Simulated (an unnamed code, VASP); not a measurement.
**Cross-check of BP between VASP and the unnamed code**

Wanted: the spread between two codes on one cell, functional and k mesh. The cell is generated by rule, not measured, and may not be a known phase. The structure shown is the end of the unnamed-code relaxation below.

Method: plane waves, with VASP 6.6.1 beside it; PBE, in the unnamed code.

## Step 1: The structure

It takes space group F-43m (No. 216, cubic). Conventional cell: a = 4.549 Å, b = 4.549 Å, c = 4.549 Å, α = 90.00°, β = 90.00°, γ = 90.00°. Nearest to B lie 4 P at 1.97 Å. P has 4 B at 1.97 Å nearest. Farther neighbours are not listed.

## Step 2: unnamed code: relaxation, PBE

The unnamed code runs on its default PAW (the set named soft_2) files.

This run makes the geometry at which the two programs are then compared.

The input, input.yaml:

```yaml
crystal:
  lattice:
    - [3.217, 0.0, 0.0]
    - [-1.6085, 2.786003724, 0.0]
    - [0.0, 0.0, 7.8814070448]
  atoms:
    - { symbol: B, position: [0.0, 0.0, 0.0] }
    - { symbol: P, position: [0.0, 0.0, 0.25] }
    - { symbol: B, position: [0.3333333333, 0.6666666667, 0.3333333333] }
    - { symbol: P, position: [0.3333333333, 0.6666666667, 0.5833333333] }
    - { symbol: B, position: [0.6666666667, 0.3333333333, 0.6666666667] }
    - { symbol: P, position: [0.6666666667, 0.3333333333, 0.9166666667] }
kpoints:
  mp_grid: { grid: [8, 8, 4] }
scf:
  occupations: { method: fixed }
  max_iter: 120
hamiltonian:
  xc: pbe
output: {}
relax:
  f_tol: 0.01
  max_steps: 40
  cell: { fix: [a, b, angles] }
```

Run with:

```sh
$ dft run input.yaml --threads 4 --pin off --max-ram 16384MiB --backend cpu --events-out ev --progress --plain --runs-dir out
```

Numbers of over 12 decimals in the logs are rounded to 6 here.

The program printed:

```text
Engine: dft, aarch64-unknown-linux-gnu
Pseudopotentials: kind: paw
Pseudopotential: B, paw, valence charge 3, recommended cutoff 420 eV (normal), B.paw
Pseudopotential: P, paw, valence charge 5, recommended cutoff 420 eV (normal), P.paw
Functional definition: PBE
  parameter kappa = 0.804
  parameter beta = 0.066725
  exchange = pbe_x(kappa = kappa, mu = beta*pi^2/3)
  correlation = pbe_c(beta = beta)
Crystal: 6 atoms, lattice volume = 70.638 Å³
Basis set: ecut = 420 eV, 1395 PW (Γ), exchange–correlation on 48×48×108 points (8 copies of the dense FFT grid, shifted against one another)
Bands: 18, of which v1, the nominal top of the filled ones, is band 12 counted from 1 (11 counted from 0)
Symmetry: 18 space group operations
Space group: R3m (ITA 160), of the structure as read, at distance tolerance 4.1e-5 Å
k-points: 35 of 256 (time reversal used)
Non-local potential: B, projectors of the file, l = 0: 2, l = 1: 2, l = 2: 1
Non-local potential: P, projectors of the file, l = 0: 2, l = 1: 2, l = 2: 2
PAW form: soft (Blöchl's): semilocal exchange-correlation on the pseudo side does not see the compensation charge
PAW one-centre angular grid: B, 110 points (default); XC on 64 Gauss nodes
PAW one-centre angular grid: P, 110 points (default); XC on 64 Gauss nodes
Initial density: superposition of atomic densities (neutral atoms: chi_scale 0, normalization atom), corrected by the library's trained network
Initial wavefunctions: pseudopotential atomic-orbital guess
Functional: x = pbe(κ = 0.804, μ = 0.219515), c = pbe(β = 0.066725)
SCF iter   1: F=—  HF=-2737.337833 eV  |F-HF|=—  |Δ(HF+E_count)|=         —  Δρ=1.31e-3  dr2=8.79e-4  ethr=1.77e-3  ⟨swp⟩=5.1  Hψ=3212  notcnv=0  defer=104
preconditioner: auto → none  [insulator: Δε(μ)=1.279 eV  Ē_g=10.744 eV  n_scr=10 (ndim 8)  ℏωp=21.6 eV  f_vac=0.000  ε∞_Penn≈5.1]
SCF iter   2: F=—  HF=-2737.338547 eV  |F-HF|=—  |Δ(HF+E_count)|=   7.13e-4  Δρ=5.88e-4  dr2=1.46e-4  ethr=3.66e-6  ⟨swp⟩=2.2  Hψ=1400  notcnv=0  defer=135
SCF iter   3: F=—  HF=-2737.338581 eV  |F-HF|=—  |Δ(HF+E_count)|=   3.42e-5  Δρ=2.96e-4  dr2=1.52e-5  ethr=6.07e-7  ⟨swp⟩=2.8  Hψ=1014  notcnv=0  defer=85
automatic band count: iteration 3 solves 17 bands in place of 18: the levels show a gap, and the empty bands left out lie too high to hold charge; the band table lists the bands solved (type scf.n_extra_bands for more)
SCF iter   4: F=—  HF=-2737.338630 eV  |F-HF|=—  |Δ(HF+E_count)|=   4.88e-5  Δρ=4.53e-5  dr2=1.22e-6  ethr=6.32e-8  ⟨swp⟩=2.0  Hψ=988  notcnv=0  defer=83
iter 5 did not close the SCF: its close was put off for the readings that it lacked (scf_convergence_deferred on its scf_iter line)
SCF iter   5: F=-2737.338630 eV  HF=-2737.338630 eV  |F-HF|=6.21e-9  |Δ(HF+E_count)|=   3.03e-7  Δρ=2.92e-6  dr2=2.07e-9  ethr=5.09e-9  ⟨swp⟩=2.0  Hψ=982  notcnv=0  defer=85
SCF iter   6: F=-2737.338630 eV  HF=-2737.338630 eV  |F-HF|=4.37e-11  |Δ(HF+E_count)|=   7.01e-9  Δρ=9.09e-7  dr2=4.79e-10  ethr=8.64e-12  ⟨swp⟩=1.2  Hψ=1741  notcnv=0
SCF 1 converged in 6 iterations: F = -2737.338630 eV  dr2 = 4.79e-10
  greatest PAW one-centre occupation: 0.774 electrons in one spin orbital (limit 2), on the P atom at site 5 (counted from 0), in its partial waves of l = 0
relax step   1: F+E_penalty+E_count = -2737.33862986 eV  Δ(F+E_penalty+E_count) = +0.000e0 eV  max|allowed force component| = 1.812e-4 eV/Å  Δτ_max = 0.0000 Å  P = -0.139 GPa  Ω = 70.638 Å³  fix = [a, b, alpha, beta, gamma]  reactions: a -0.095, b -0.095 GPa  (6 SCF iters, dr2 threshold 1.00e-7 eV, accepted)
[...]
relax step   2: F+E_penalty+E_count = -2737.33868383 eV  Δ(F+E_penalty+E_count) = -5.397e-5 eV  max|allowed force component| = 5.232e-3 eV/Å  Δτ_max = 0.0002 Å  P = -0.059 GPa  Ω = 70.603 Å³  energy of the carried Pulay correction = +2.875e-5 eV  fix = [a, b, alpha, beta, gamma]  reactions: a -0.069, b -0.069 GPa  (3 SCF iters, dr2 threshold 1.29e-7 eV, accepted)
[...]
relax step   3: F+E_penalty+E_count = -2737.33866765 eV  Δ(F+E_penalty+E_count) = +1.618e-5 eV  max|allowed force component| = 5.207e-3 eV/Å  Δτ_max = 0.0000 Å  P = -0.059 GPa  Ω = 70.603 Å³  fix = [a, b, alpha, beta, gamma]  reactions: a -0.069, b -0.069 GPa  stress off target by 3.91e-2 GPa on what of the cell is left free  SCF on the basis re-selected at this cell (its energy is not comparable with the rows above)  (4 SCF iters)
basis re-selected at this cell: Δ(F+E_penalty+E_count) = +1.618e-5 eV, ΔP = -0.000 GPa vs the last step (what re-selecting the basis moved, of the pressure what is left beyond the Pulay correction that the steps carried, after the strain that the cell walked since its last selection, with what the two solves' SCF thresholds leave and, on support functions, any second-order correction that the steps lacked; it is no m [...]
SCF converged after 4 iterations
Free energy (F): -2737.338668 eV
Harris-Foulkes:  -2737.338668 eV  (|F-HF|=3.37e-11)
Internal energy: -2737.338668 eV  (E = F + TS)
E sigma→0 (E₀):  -2737.338668 eV
Fermi energy:    9.170265 eV
--- Per-component energies (eV) ---
  E_band       = 64.848856
  E_kinetic    = 364.020634
  E_local      = -205.289629  (includes V_loc(G=0)·N_el)
  E_nonlocal   = 134.933844
  E_hartree    = 51.439828
  E_xc         = -284.213637
  E_vxc        = -301.120507  (∫ρ·V_xc dr)
  E_paw        = -1943.833520  (= ΣΔE_a)
  E_vpaw       = -30.575153  (= ΣTr[D̂ρ^β])
  E_aug_tail   = 0.000001  (compensation charges beyond the density's cutoff)
  E_ewald      = -854.396190
  E_smearing   = -0.000000  (= −TS)
  E_closure    = 0.000000  (closes the sum)
  Σ components = -2737.338668   (vs F -2737.338668, Δ=0.00e0)
--- Forces (eV/Å), atoms counted from 1 ---
  atom   1  B      0.00000000    -0.00000000     0.00520603
  atom   2  P     -0.00000000    -0.00000000    -0.00520698
  atom   3  B      0.00000000    -0.00000000     0.00520603
  atom   4  P     -0.00000000     0.00000000    -0.00520698
  atom   5  B      0.00000000    -0.00000000     0.00520603
  atom   6  P      0.00000000    -0.00000000    -0.00520698
  max |Σ_I F_I| component: 2.85e-6 eV/Å
--- Stress (GPa, compression-positive) ---
       -0.068621      -0.000000       0.000000
       -0.000000      -0.068621      -0.000000
        0.000000       0.000000      -0.039060
  P = ⅓ Tr σ = -0.0588 GPa (-0.588 kbar)
--- Relaxed structure (2 steps of the walk, 2 accepted, 1 SCFs on fresh bases) ---
  F+E_penalty+E_count = -2737.33866765 eV   max|allowed force component| = 5.207e-3 eV/Å   (the final SCF, on the basis selected at the relaxed cell)
  cell:  # Å, volume = 70.6025 Å³
    - [3.217000, 0, 0]
    - [-1.608500, 2.786004, 0]
    - [0, 0, 7.877484]
  atoms:
    - { symbol: B, position: [0, 0, -3.057721446013639e-5] }
    - { symbol: P, position: [0, 0, 0.250031] }
    - { symbol: B, position: [0.333333, 0.666667, 0.333303] }
    - { symbol: P, position: [0.333333, 0.666667, 0.583364] }
    - { symbol: B, position: [0.666667, 0.333333, 0.666636] }
    - { symbol: P, position: [0.666667, 0.333333, 0.916697] }
```

Wall time 3.2 s (4 threads of Arm Neoverse V1, shared host); peak memory 0.4 GiB.

## Step 3: VASP: single point, PBE

The same cell, functional and mesh now go to VASP, with its own data sets.

Lines of VASP's logs that name or quote its potential files are left out.

The input, INCAR:

```
SYSTEM = BP
PREC = Accurate
ENCUT = 500
EDIFF = 1E-06
NELM = 120
ISMEAR = 0
SIGMA = 0.01
LREAL = .FALSE.
ALGO = Normal
GGA = PE
NBANDS = 18
LORBIT = 11
LWAVE = .FALSE.
LCHARG = .FALSE.
ISIF = 2
LASPH = .TRUE.
GGA_COMPAT = .FALSE.
EFERMI = MIDGAP
KPAR = 2
```

The input, POSCAR:

```
BP
1.0
    3.2170000000      0.0000000000      0.0000000000
   -1.6085000000      2.7860037240      0.0000000000
    0.0000000000      0.0000000000      7.8774835080
B P
3 3
Direct
    0.0000000000      0.0000000000      0.9999694228
    0.3333333333      0.6666666667      0.3333027561
    0.6666666667      0.3333333333      0.6666360895
    0.0000000000      0.0000000000      0.2500305772
    0.3333333333      0.6666666667      0.5833639105
    0.6666666667      0.3333333333      0.9166972439
```

The input, KPOINTS:

```
Automatic mesh
0
Gamma
8 8 4
0 0 0
```

The projector-augmented-wave data sets are B and P (PBE family, release 64).

Run with:

```sh
$ mpirun -np 2 vasp_std
```

The program printed:

```text
[banner, memory and clock lines left out]
running    2 mpi-ranks, on    1 nodes
 distrk:  each k-point on    1 cores,    2 groups
 distr:  one band on    1 cores,    1 groups

 POSCAR found type information on POSCAR B P
 POSCAR found :  2 types and       6 ions
 LDA part: xc-table for (Slater+PW92), standard interpolation
 POSCAR, INCAR and KPOINTS ok, starting setup
 FFT: planning ... GRIDC
 FFT: planning ... GRID_SOFT
 FFT: planning ... GRID
 WAVECAR not read
 entering main loop
       N       E                     dE             d eps       ncg     rms          rms(c)
DAV:   1     0.616914672443E+02    0.61691E+02   -0.10822E+04  1260   0.116E+03
DAV:   2    -0.368645810460E+02   -0.98556E+02   -0.95630E+02  1632   0.188E+02
DAV:   3    -0.408335123576E+02   -0.39689E+01   -0.39524E+01  1732   0.381E+01
DAV:   4    -0.408660508267E+02   -0.32538E-01   -0.32499E-01  1820   0.379E+00
DAV:   5    -0.408664391439E+02   -0.38832E-03   -0.38814E-03  1734   0.379E-01    0.124E+01
DAV:   6    -0.390746044162E+02    0.17918E+01   -0.36592E+00  1462   0.923E+00    0.678E+00
DAV:   7    -0.388054882103E+02    0.26912E+00   -0.80624E-01  1780   0.445E+00    0.181E+00
DAV:   8    -0.387876224879E+02    0.17866E-01   -0.76645E-02  1482   0.155E+00    0.347E-01
DAV:   9    -0.387888830204E+02   -0.12605E-02   -0.28074E-03  1758   0.341E-01    0.124E-01
DAV:  10    -0.387892578595E+02   -0.37484E-03   -0.44206E-04  1492   0.123E-01    0.351E-02
DAV:  11    -0.387893426311E+02   -0.84772E-04   -0.10054E-04  1518   0.692E-02    0.393E-02
DAV:  12    -0.387893445123E+02   -0.18812E-05   -0.65029E-06  1774   0.141E-02    0.377E-03
DAV:  13    -0.387893450172E+02   -0.50486E-06   -0.42074E-07   984   0.409E-03
   1 F= -.38789345E+02 E0= -.38789345E+02  d E =0.000000E+00
```

OUTCAR, selected parts (step 3):

```text
ion  position               nearest neighbor table
   1  0.000  0.000  1.000-   6 1.97   6 1.97   6 1.97   4 1.97
   2  0.333  0.667  0.333-   4 1.97   4 1.97   4 1.97   5 1.97
   3  0.667  0.333  0.667-   5 1.97   5 1.97   5 1.97   6 1.97
   4  0.000  0.000  0.250-   2 1.97   2 1.97   2 1.97   1 1.97
   5  0.333  0.667  0.583-   3 1.97   3 1.97   3 1.97   2 1.97
   6  0.667  0.333  0.917-   1 1.97   1 1.97   1 1.97   3 1.97

  LATTYP: Found a hexagonal cell.
 ALAT       =     3.2170000000
 C/A-ratio  =     2.4487048517

 Subroutine GETGRP returns: Found  6 space group operations
 (whereof  6 operations were pure point group operations)

The static configuration has the point symmetry C_3v.

 Found     35 irreducible k-points:

   k-points           NKPTS =     35   k-points in BZ     NKDIM =     35   number of bands    NBANDS=     18

   dimension x,y,z NGX =    24 NGY =   24 NGZ =   60
   dimension x,y,z NGXF=    48 NGYF=   48 NGZF=  120

   ENCUT  =  500.0 eV  36.75 Ry    6.06 a.u.   5.87  5.87 14.36*2*pi/ulx,y,z

   NELECT =      24.0000    total number of electrons

 k-points in reciprocal lattice and weights: Automatic mesh
   0.00000000  0.00000000  0.00000000       0.004
   0.12500000  0.00000000  0.00000000       0.023
   0.25000000  0.00000000  0.00000000       0.023
   0.37500000 -0.00000000  0.00000000       0.023
   0.50000000  0.00000000  0.00000000       0.012
   0.12500000  0.12500000  0.00000000       0.023
   0.25000000  0.12500000  0.00000000       0.047
   0.37500000  0.12500000  0.00000000       0.047
   0.25000000  0.25000000  0.00000000       0.023
[...]
0.25000000  0.25000000  0.50000000       0.023
   0.37500000  0.25000000  0.50000000       0.023

 average (electrostatic) potential at core
       1 -24.8953       2 -24.8953       3 -24.8953       4 -81.3619       5 -81.3619
       6 -81.3619

 E-fermi :   7.9887

 k-point     1 :       0.0000    0.0000    0.0000
  band No.  band energies     occupation
    ...
      8       5.8840      2.00000
      9       5.8840      2.00000
     10       7.3447      2.00000
     11       7.3447      2.00000
     12       7.3520      2.00000
     13      10.7364      0.00000
     14      10.7364      0.00000
     15      10.7385      0.00000
     16      11.2009      0.00000
     17      11.2009      0.00000
    ...

 k-point     2 :       0.1250    0.0000    0.0000
  band No.  band energies     occupation
    ...
      8       5.0554      2.00000
      9       5.7967      2.00000
     10       5.9542      2.00000
     11       6.7149      2.00000
     12       7.0379      2.00000
     13      10.8234      0.00000
     14      10.8557      0.00000
     15      11.4667      0.00000
     16      11.5683      0.00000
     17      11.6672      0.00000
    ...

 k-point     3 :       0.2500    0.0000    0.0000
  band No.  band energies     occupation
    ...
      8       3.3032      2.00000
      9       4.1234      2.00000
     10       5.4211      2.00000
     11       5.7437      2.00000
     12       6.2046      2.00000
     13       9.6829      0.00000
     14      10.9611      0.00000
     15      11.1973      0.00000
     16      12.2742      0.00000
     17      12.2745      0.00000
    ...

  Total       -0.1262459     -0.1262459     -0.1134016      0.0000000      0.0000000      0.0000000
  in kB       -2.8648880     -2.8648880     -2.5734121      0.0000000      0.0000000      0.0000000
  external PRESSURE =      -2.7677293 kB  Pullay stress =       0.0000000 kB

  energy-cutoff  :      500.00
  volume of cell :       70.60
      direct lattice vectors                 reciprocal lattice vectors
     3.217000000  0.000000000  0.000000000     0.310848617  0.179468533  0.000000000
    -1.608500000  2.786003724  0.000000000     0.000000000  0.358937065  0.000000000
     0.000000000  0.000000000  7.877483508     0.000000000  0.000000000  0.126944093

 POSITION                                       TOTAL-FORCE (eV/Angst)
 -----------------------------------------------------------------------------------
      0.00000      0.00000      7.87724        -0.000000     -0.000000      0.005212
     -0.00000      1.85734      2.62559        -0.000000     -0.000000      0.005212
      1.60850      0.92867      5.25141        -0.000000      0.000000      0.005212
      0.00000      0.00000      1.96961         0.000000      0.000000     -0.005212
     -0.00000      1.85734      4.59544         0.000000     -0.000000     -0.005212
      1.60850      0.92867      7.22127         0.000000      0.000000     -0.005212
 -----------------------------------------------------------------------------------
    total drift:                               -0.000000     -0.000000     -0.000077

  FREE ENERGIE OF THE ION-ELECTRON SYSTEM (eV)
  ---------------------------------------------------
  free  energy   TOTEN  =       -38.7893450172 eV

  energy  without entropy=      -38.7893450172  energy(sigma->0) =      -38.78934502

 total charge
# of ion       s       p       d       tot
------------------------------------------
    1        0.666   1.265   0.000   1.931
    2        0.666   1.265   0.000   1.931
    3        0.666   1.265   0.000   1.931
    4        0.992   1.572   0.000   2.565
    5        0.992   1.572   0.000   2.565
    6        0.992   1.572   0.000   2.565
--------------------------------------------------
tot          4.975   8.513   0.000  13.488

[... 3 further parts left out ...]
```

The run ends at a pressure of -0.28 GPa, with forces up to 0.0052 eV/Å.

## Step 4: Side by side

Known differences besides the potentials themselves: fixed occupations in the unnamed code, narrow Gaussian smearing in VASP; the cutoff is 420 eV in the unnamed code and 500 eV in VASP; the unnamed code's pressure holds a Pulay correction, VASP's none. Total energies have different zeros and are not compared.

The two programs side by side:

```
              quantity  unnamed  VASP  difference
        pressure (GPa)   -0.06  -0.28       +0.22
gap on the k mesh (eV)   1.277  1.273      +0.004
```

A gap on the mesh is an upper bound, since the band edges may lie between its points.

## Step 5: Results

- difference in gap on the k mesh (single point, PBE): 0.0039 eV

In words: The difference in gap on the k mesh is 0.0039 eV (single point, PBE), within the 0.08 eV picked in this series as the mark of a large difference. Such differences can come from data sets, numerical settings and the points named under the comparisons, not from the functional's error against experiment.

[Lines on the potential files, build, host, timing and source positions are cut from VASP's logs without a mark.]

[Logs are printed without paths, hosts, clocks, repeated set-up lines and the standing remarks that a program may print on its own settings, such as how far it seeks lower states.]

[Hosts, paths, dates, database ids (printed as entryN), source tags and the programs' standing remarks are cut or masked in the printed files.]

[VASP runs that did not converge can be left out without a line of their own.]
